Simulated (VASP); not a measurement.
All values below come from PBEsol GGA, VASP's PBE PAW potentials (set 64) (plane waves; VASP).

VASP input:

File KPOINTS:
```
Automatic mesh
0
Gamma
4 4 4
0 0 0
```

### INCAR
```
ALGO=Normal
EDIFF=1E-6
EDIFFG=-0.02
ENCUT=520
GGA=PS
IBRION=2
ISIF=3
ISMEAR=0
LASPH=T
LCHARG=F
LREAL=F
LWAVE=F
NELM=100
NSW=60
PREC=Accurate
SIGMA=0.05
SYSTEM=C2Si6
```

### POSCAR
```
C2Si6
1
    5.1103498138     0.1541632106     0.1541632106
    0.1541632106     5.1103498138     0.1541632106
    0.1541632106     0.1541632106     5.1103498138
Si C
6 2
Direct
  0.0323014919   0.9778533741   0.9778533741
  0.2176985081   0.2721466259   0.2721466259
  0.4778533741   0.5323014919   0.9778533741
  0.7721466259   0.7176985081   0.2721466259
  0.4778533741   0.9778533741   0.5323014919
  0.7721466259   0.2721466259   0.7176985081
  0.9477031105   0.4477031105   0.4477031105
  0.3022968895   0.8022968895   0.8022968895
```

POTCAR, in this order: Si C (PBE.64 set). Program: vasp_std.

What VASP printed:

File OUTCAR:
```
 ion  position               nearest neighbor table
   1  0.032  0.978  0.978-   8 1.82   6 2.35   4 2.35   2 2.46   3 3.12   5 3.12
   2  0.218  0.272  0.272-   7 1.82   5 2.35   3 2.35   1 2.46   6 3.12   4 3.12
   3  0.478  0.532  0.978-   8 1.82   6 2.35   2 2.35   4 2.46   1 3.12   5 3.12
   4  0.772  0.718  0.272-   7 1.82   5 2.35   1 2.35   3 2.46   6 3.12   2 3.12
   5  0.478  0.978  0.532-   8 1.82   4 2.35   2 2.35   6 2.46   3 3.12   1 3.12
   6  0.772  0.272  0.718-   7 1.82   3 2.35   1 2.35   5 2.46   2 3.12   4 3.12
   7  0.948  0.448  0.448-   2 1.82   4 1.82   6 1.82
   8  0.302  0.802  0.802-   1 1.82   3 1.82   5 1.82
  LATTYP: Found a trigonal (rhomboedric) cell.
 ALAT       =     5.1149983197
 COS(alpha) =     0.0611324948
 Subroutine PRICEL returns:
 Original cell was already a primitive cell.
 Subroutine GETGRP returns: Found 12 space group operations
The static configuration has the point symmetry C_1h.
 The point group associated with its full space group is D_3d.
The dynamic configuration has the point symmetry C_1h.
 Subroutine INISYM returns: Found 12 space group operations
 Subroutine IBZKPT returns following result:
 Found     13 irreducible k-points:

 Following reciprocal coordinates:
            Coordinates               Weight
  0.000000  0.000000  0.000000      1.000000
  0.250000 -0.000000  0.000000      6.000000
  0.500000 -0.000000  0.000000      3.000000
  0.250000  0.250000  0.000000      6.000000
  0.500000  0.250000 -0.000000     12.000000
 -0.250000  0.250000  0.000000      6.000000
  0.500000  0.500000  0.000000      3.000000
  0.250000  0.250000  0.250000      2.000000
  0.500000  0.250000  0.250000      6.000000
 -0.250000  0.250000  0.250000      6.000000
  0.500000  0.500000  0.250000      6.000000
 -0.250000  0.500000  0.250000      6.000000
  0.500000  0.500000  0.500000      1.000000
   k-points           NKPTS =     13   k-points in BZ     NKDIM =     13   number of bands    NBANDS=     21
   number of dos      NEDOS =    301   number of ions     NIONS =      8
   total plane-waves  NPLWV =  64000
   dimension x,y,z NGX =    40 NGY =   40 NGZ =   40
   dimension x,y,z NGXF=    80 NGYF=   80 NGZF=   80
   ions per type =               6   2
   PREC   = accura    normal or accurate (medium, high low for compatibility)
   ISTART =      0    job   : 0-new  1-cont  2-samecut
   ICHARG =      2    charge: 1-file 2-atom 10-const
   ISPIN  =      1    spin polarized calculation?
   LNONCOLLINEAR =      F non collinear calculations
   LSORBIT =      F    spin-orbit coupling
   INIWAV =      1    electr: 0-lowe 1-rand  2-diag
   ENCUT  =  520.0 eV  38.22 Ry    6.18 a.u.   9.51  9.51  9.51*2*pi/ulx,y,z
   NELM   =    100;   NELMIN=  2; NELMDL= -5     # of ELM steps
   EDIFF  = 0.1E-05   stopping-criterion for ELM
   LREAL  =      F    real-space projection
   NLSPLINE    = F    spline interpolate recip. space projectors
   LMAXMIX     =    2 max onsite mixed and CHGCAR
   VOSKOWN=      0    Vosko Wilk Nusair interpolation
   EDIFFG = -.2E-01   stopping-criterion for IOM
   NSW    =     60    number of steps for IOM
   NBLOCK =      1;   KBLOCK =     60    inner block; outer block
   IBRION =      2    ionic relax: 0-MD 1-quasi-New 2-CG
   NFREE  =      1    steps in history (QN), initial steepest desc. (CG)
   ISIF   =      3    stress and relaxation
   ISYM   =      2    0-nonsym 1-usesym 2-fastsym
   TEIN   =    0.0    initial temperature
   TEBEG  =    0.0;   TEEND  =   0.0 temperature during run
   SMASS  =  -3.00    Nose mass-parameter (am)
   PSTRESS=    0.0 pullay stress
   NELECT =      32.0000    total number of electrons
   EFERMI =   0.00;   METHOD = LEGACY
   ISMEAR =     0;   SIGMA  =   0.05  broadening in eV -4-tet -1-fermi 0-gaus
   IALGO  =     38    algorithm
   LDIAG  =      T    sub-space diagonalisation (order eigenvalues)
   IMIX   =      4    mixing-type and parameters
     AMIX     =   0.40;   BMIX     =  1.00
...
```

File OSZICAR:
```
...
   1 F= -.51178537E+02 E0= -.51178034E+02  d E =-.511785E+02
       N       E                     dE             d eps       ncg     rms          rms(c)
DAV:   1    -0.512136875452E+02   -0.35152E-01   -0.12331E+00   569   0.636E+00    0.758E-01
DAV:   2    -0.511975296501E+02    0.16158E-01   -0.89694E-02   639   0.210E+00    0.321E-01
DAV:   3    -0.511954049619E+02    0.21247E-02   -0.22541E-02   650   0.787E-01    0.195E-01
DAV:   4    -0.511946622375E+02    0.74272E-03   -0.54737E-03   664   0.431E-01    0.130E-01
DAV:   5    -0.511941596219E+02    0.50262E-03   -0.20817E-03   654   0.284E-01    0.221E-02
DAV:   6    -0.511941790400E+02   -0.19418E-04   -0.32229E-04   611   0.112E-01    0.194E-02
DAV:   7    -0.511941853148E+02   -0.62748E-05   -0.38479E-05   762   0.366E-02    0.118E-02
DAV:   8    -0.511941796527E+02    0.56621E-05   -0.18535E-05   664   0.258E-02    0.159E-03
DAV:   9    -0.511941801362E+02   -0.48344E-06   -0.43621E-06   527   0.114E-02
   2 F= -.51194180E+02 E0= -.51193310E+02  d E =-.156436E-01
       N       E                     dE             d eps       ncg     rms          rms(c)
DAV:   1    -0.511980179079E+02   -0.38383E-02   -0.87703E-02   569   0.170E+00    0.201E-01
DAV:   2    -0.511967960802E+02    0.12218E-02   -0.65351E-03   629   0.567E-01    0.865E-02
DAV:   3    -0.511966528580E+02    0.14322E-03   -0.20334E-03   663   0.234E-01    0.520E-02
DAV:   4    -0.511965915849E+02    0.61273E-04   -0.48138E-04   651   0.127E-01    0.344E-02
DAV:   5    -0.511965600635E+02    0.31521E-04   -0.15347E-04   641   0.777E-02    0.646E-03
DAV:   6    -0.511965601905E+02   -0.12705E-06   -0.21597E-05   611   0.301E-02    0.506E-03
DAV:   7    -0.511965603257E+02   -0.13516E-06   -0.14777E-06   326   0.925E-03
   3 F= -.51196560E+02 E0= -.51195912E+02  d E =-.180238E-01
       N       E                     dE             d eps       ncg     rms          rms(c)
DAV:   1    -0.512013317555E+02   -0.47716E-02   -0.15705E-01   596   0.240E+00    0.366E-01
DAV:   2    -0.511993862474E+02    0.19455E-02   -0.74909E-03   641   0.555E-01    0.181E-01
DAV:   3    -0.511988734374E+02    0.51281E-03   -0.20013E-03   624   0.241E-01    0.604E-02
DAV:   4    -0.511987710784E+02    0.10236E-03   -0.21155E-04   748   0.920E-02    0.258E-02
DAV:   5    -0.511987546210E+02    0.16457E-04   -0.77993E-05   614   0.515E-02    0.188E-02
DAV:   6    -0.511987551200E+02   -0.49905E-06   -0.62399E-06   606   0.161E-02
   4 F= -.51198755E+02 E0= -.51197928E+02  d E =-.219479E-02
       N       E                     dE             d eps       ncg     rms          rms(c)
DAV:   1    -0.512000025691E+02   -0.12479E-02   -0.19212E-02   596   0.838E-01    0.125E-01
DAV:   2    -0.511997683999E+02    0.23417E-03   -0.88618E-04   641   0.191E-01    0.636E-02
DAV:   3    -0.511997018332E+02    0.66567E-04   -0.26169E-04   624   0.856E-02    0.201E-02
DAV:   4    -0.511996881257E+02    0.13707E-04   -0.31992E-05   750   0.356E-02    0.104E-02
DAV:   5    -0.511996834911E+02    0.46346E-05   -0.13127E-05   611   0.206E-02    0.629E-03
DAV:   6    -0.511996831447E+02    0.34641E-06   -0.95472E-07   333   0.663E-03
   5 F= -.51199683E+02 E0= -.51198921E+02  d E =-.312282E-02
       N       E                     dE             d eps       ncg     rms          rms(c)
DAV:   1    -0.512006493208E+02   -0.96583E-03   -0.22617E-02   546   0.919E-01    0.849E-02
DAV:   2    -0.512003652221E+02    0.28410E-03   -0.81671E-04   674   0.194E-01    0.435E-02
DAV:   3    -0.512002857605E+02    0.79462E-04   -0.31822E-04   631   0.936E-02    0.179E-02
DAV:   4    -0.512002754442E+02    0.10316E-04   -0.52249E-05   712   0.440E-02    0.101E-02
DAV:   5    -0.512002707671E+02    0.46771E-05   -0.20975E-05   702   0.278E-02    0.452E-03
DAV:   6    -0.512002706899E+02    0.77218E-07   -0.30367E-06   435   0.104E-02
   6 F= -.51200271E+02 E0= -.51199450E+02  d E =-.587545E-03
       N       E                     dE             d eps       ncg     rms          rms(c)
DAV:   1    -0.512027461201E+02   -0.24754E-02   -0.11469E-01   546   0.207E+00    0.189E-01
DAV:   2    -0.512013407307E+02    0.14054E-02   -0.41013E-03   674   0.433E-01    0.977E-02
DAV:   3    -0.512009289572E+02    0.41177E-03   -0.15413E-03   626   0.206E-01    0.395E-02
DAV:   4    -0.512008770242E+02    0.51933E-04   -0.24477E-04   727   0.952E-02    0.220E-02
DAV:   5    -0.512008566150E+02    0.20409E-04   -0.98589E-05   707   0.603E-02    0.101E-02
DAV:   6    -0.512008568616E+02   -0.24660E-06   -0.14849E-05   606   0.226E-02    0.641E-03
DAV:   7    -0.512008563074E+02    0.55414E-06   -0.98678E-07   318   0.625E-03
   7 F= -.51200856E+02 E0= -.51199914E+02  d E =-.117316E-02
       N       E                     dE             d eps       ncg     rms          rms(c)
DAV:   1    -0.512013122530E+02   -0.45539E-03   -0.31664E-02   546   0.117E+00    0.488E-02
DAV:   2    -0.512012855227E+02    0.26730E-04   -0.53910E-04   669   0.143E-01    0.313E-02
DAV:   3    -0.512012507953E+02    0.34727E-04   -0.80055E-05   629   0.512E-02    0.638E-03
DAV:   4    -0.512012508342E+02   -0.38879E-07   -0.15279E-05   667   0.204E-02    0.545E-03
DAV:   5    -0.512012504463E+02    0.38793E-06   -0.55617E-07   328   0.515E-03
   8 F= -.51201250E+02 E0= -.51200249E+02  d E =-.394139E-03
       N       E                     dE             d eps       ncg     rms          rms(c)
DAV:   1    -0.512014327503E+02   -0.18192E-03   -0.29604E-02   546   0.114E+00    0.469E-02
DAV:   2    -0.512014092201E+02    0.23530E-04   -0.51473E-04   669   0.139E-01    0.302E-02
DAV:   3    -0.512013765896E+02    0.32630E-04   -0.74151E-05   637   0.495E-02    0.615E-03
DAV:   4    -0.512013765133E+02    0.76342E-07   -0.14238E-05   667   0.197E-02    0.530E-03
DAV:   5    -0.512013761291E+02    0.38420E-06   -0.55597E-07   323   0.514E-03
   9 F= -.51201376E+02 E0= -.51200354E+02  d E =-.519822E-03
       N       E                     dE             d eps       ncg     rms          rms(c)
DAV:   1    -0.512016891946E+02   -0.31268E-03   -0.37300E-02   546   0.131E+00    0.394E-02
DAV:   2    -0.512016967179E+02   -0.75233E-05   -0.46357E-04   674   0.130E-01    0.231E-02
DAV:   3    -0.512016795143E+02    0.17204E-04   -0.39387E-05   634   0.403E-02    0.612E-03
DAV:   4    -0.512016802149E+02   -0.70062E-06   -0.13357E-05   652   0.183E-02    0.410E-03
DAV:   5    -0.512016801395E+02    0.75455E-07   -0.52217E-07   303   0.504E-03
  10 F= -.51201680E+02 E0= -.51200674E+02  d E =-.304010E-03
       N       E                     dE             d eps       ncg     rms          rms(c)
DAV:   1    -0.512021618207E+02   -0.48161E-03   -0.33493E-01   546   0.391E+00    0.116E-01
DAV:   2    -0.512022332681E+02   -0.71447E-04   -0.41572E-03   690   0.390E-01    0.680E-02
DAV:   3    -0.512020799883E+02    0.15328E-03   -0.32246E-04   634   0.116E-01    0.199E-02
DAV:   4    -0.512020833133E+02   -0.33251E-05   -0.11568E-04   706   0.532E-02    0.116E-02
DAV:   5    -0.512020826997E+02    0.61360E-06   -0.56835E-06   596   0.152E-02
  11 F= -.51202083E+02 E0= -.51201183E+02  d E =-.706571E-03
       N       E                     dE             d eps       ncg     rms          rms(c)
DAV:   1    -0.512023768812E+02   -0.29357E-03   -0.40106E-02   546   0.136E+00    0.513E-02
DAV:   2    -0.512023528983E+02    0.23983E-04   -0.68048E-04   646   0.174E-01    0.269E-02
DAV:   3    -0.512023337621E+02    0.19136E-04   -0.14371E-04   624   0.687E-02    0.144E-02
DAV:   4    -0.512023324099E+02    0.13523E-05   -0.31918E-05   635   0.350E-02    0.951E-03
DAV:   5    -0.512023309433E+02    0.14665E-05   -0.65385E-06   601   0.165E-02    0.224E-03
DAV:   6    -0.512023309405E+02    0.28936E-08   -0.13693E-06   393   0.646E-03
  12 F= -.51202331E+02 E0= -.51201454E+02  d E =-.248241E-03
```

### OUTCAR
```
------------------------ aborting loop because EDIFF is reached ----------------------------------------
  FORCE on cell =-STRESS in cart. coord.  units (eV):
  Direction    XX          YY          ZZ          XY          YZ          ZX
  --------------------------------------------------------------------------------------
  Total        0.0680843      0.0680843      0.0680843     -0.0258571     -0.0258571     -0.0258571
  in kB        0.8202927      0.8202927      0.8202927     -0.3115319     -0.3115319     -0.3115319
  external PRESSURE =       0.8202927 kB  Pullay stress =       0.0000000 kB
  volume of cell :      132.98
      direct lattice vectors                 reciprocal lattice vectors
     5.109053216  0.158687159  0.158687159     0.196097944 -0.005907320 -0.005907320
     0.158687159  5.109053216  0.158687159    -0.005907320  0.196097944 -0.005907320
     0.158687159  0.158687159  5.109053216    -0.005907320 -0.005907320  0.196097944
 POSITION                                       TOTAL-FORCE (eV/Angst)
 -----------------------------------------------------------------------------------
      0.47842      5.17455      5.17455         0.009301     -0.010025     -0.010025
      1.19556      1.44980      1.44980        -0.009301      0.010025      0.010025
      2.69937      2.95360      5.17455        -0.010025      0.009301     -0.010025
      4.08367      3.82943      1.60848         0.010025     -0.009301      0.010025
      2.69937      5.17455      2.95360        -0.010025     -0.010025      0.009301
      4.08367      1.60848      3.82943         0.010025      0.010025     -0.009301
      4.97088      2.49569      2.49569        -0.010768     -0.010768     -0.010768
      1.81216      4.28734      4.28734         0.010768      0.010768      0.010768
 -----------------------------------------------------------------------------------
    total drift:                               -0.000000     -0.000000     -0.000000
  FREE ENERGIE OF THE ION-ELECTRON SYSTEM (eV)
  ---------------------------------------------------
  free  energy   TOTEN  =       -51.2023309405 eV

  energy  without entropy=      -51.2005761771  energy(sigma->0) =      -51.20145356

 reached required accuracy - stopping structural energy minimisation
```
(Selected blocks of OUTCAR.)

CONTCAR:
```
C2Si6
   1.00000000000000
     5.1090532161590847    0.1586871592447373    0.1586871592447373
     0.1586871592447373    5.1090532161590847    0.1586871592447373
     0.1586871592447373    0.1586871592447373    5.1090532161590847
  Si              C
     6     2
Direct
     0.0326820375683282    0.9813246643155995    0.9813246643155995
     0.2173179624316718    0.2686753356844007    0.2686753356844007
     0.4813246643155993    0.5326820375683281    0.9813246643155995
     0.7686753356844005    0.7173179624316719    0.2686753356844007
     0.4813246643155993    0.9813246643155995    0.5326820375683281
     0.7686753356844005    0.2686753356844007    0.7173179624316719
     0.9452927543886607    0.4452927543886606    0.4452927543886606
     0.3047072456113394    0.8047072456113393    0.8047072456113393
```

File OUTCAR:
```
 val. band max:        5.4061741753   @ k =  -0.2500   0.5000   0.2500

 cond. band min:       5.7725867053   @ k =   0.2500   0.2500   0.2500


 Fermi energy:         5.4415253389

 k-point     1 :       0.0000    0.0000    0.0000
  band No.  band energies     occupation
      1      -7.8133      2.00000
      2      -6.0412      2.00000
      3      -2.4808      2.00000
      4      -2.4808      2.00000
      5      -2.4051      2.00000
      6      -1.8695      2.00000
      7      -1.8695      2.00000
      8       1.6922      2.00000
      9       1.6922      2.00000
     10       2.6101      2.00000
     11       2.6101      2.00000
     12       2.7008      2.00000
     13       3.7269      2.00000
     14       4.0418      2.00000
     15       5.1050      2.00000
     16       5.1050      2.00000
     17       6.5575      0.00000
     18       7.1873      0.00000
     19       7.1873      0.00000
     20       7.4837      0.00000
     21       7.4837      0.00000

 k-point     2 :       0.2500   -0.0000    0.0000
  band No.  band energies     occupation
      1      -7.5798      2.00000
      2      -6.2815      2.00000
      3      -3.4763      2.00000
      4      -2.4064      2.00000
      5      -2.3504      2.00000
      6      -1.8151      2.00000
      7      -0.2457      2.00000
      8       1.2326      2.00000
      9       1.3961      2.00000
     10       2.1827      2.00000
     11       2.5469      2.00000
     12       2.9701      2.00000
     13       3.1741      2.00000
     14       3.9497      2.00000
     15       4.5586      2.00000
     16       4.7193      2.00000
     17       6.2864      0.00000
     18       7.1804      0.00000
     19       7.8679      0.00000
     20       8.2408      0.00000
     21       8.4941      0.00000

 k-point     3 :       0.5000   -0.0000    0.0000
  band No.  band energies     occupation
      1      -7.0477      2.00000
      2      -6.8530      2.00000
      3      -3.8658      2.00000
...
```

The structure was generated: C2Si6 was put into an ordered model structure (R-3m), which need not be its known phase. This run relaxes it. The "val. band max" and "cond. band min" printed above don't bound a gap: on this mesh the result is a metal, with partly filled states near the Fermi energy. Symmetry was kept, so distortions that lower it aren't found. The k-mesh is coarse (spacing up to 0.31 per Å, 2π included), so the numbers may not be converged in it. The start is the result of an earlier pass.
